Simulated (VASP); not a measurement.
All values below come from vdW-DF2, VASP's PBE PAW potentials (set 64) (plane waves; VASP).

The input files of a VASP run:

### INCAR
```
IBRION=2   ! conjugate gradients
LREAL=.FALSE.   ! projection in real space or not
PREC=Accurate
LUSE_VDW=.TRUE.
GGA=ML
LWAVE=.FALSE.
LMAXMIX=4   ! l cut-off of mixed one-centre charges
SYSTEM=ZrSe2
NELM=100   ! most electronic steps
ZAB_VDW=-1.8867
SIGMA=0.05
LASPH=.TRUE.   ! aspherical one-centre terms
AGGAC=0.0
ISIF=3
LCHARG=.FALSE.
EDIFFG=-0.02
EDIFF=1E-6
NSW=60
ENCUT=520   ! plane-wave cut-off (eV)
ALGO=Normal   ! blocked Davidson
ISMEAR=0
```

### POSCAR
```
ZrSe2
1
    1.9629734554    -3.3999700147     0.0000000000
    1.9629734554     3.3999700147    -0.0000000000
    0.0000000000    -0.0000000000     6.4259230997
Zr Se
1 2
Direct
  0.0000000000   0.0000000000   0.0000000000
  0.3333330000   0.6666670000   0.2467142228
  0.6666670000   0.3333330000   0.7532857772
```

**KPOINTS**
```
Automatic
0
Gamma
 6 6 3
```

POTCAR, in this order: Zr_sv Se (PBE.64 set). Program: vasp_std.

### Question
What will the output report for the number of irreducible k-points (NKPTS), largest plane-wave count, number of space-group operations, FFT grid (NGX, NGY, NGZ)?

### Answer

```yaml
number of irreducible k-points (NKPTS): 17
largest_plane_wave_count: 2322
number_of_space_group_operations: 12
FFT grid (NGX, NGY, NGZ): 30 × 30 × 48
```

The compound is ZrSe2 in the 1T layered structure. It was relaxed first, which changed the volume by +13 %. The start is the result of an earlier pass.
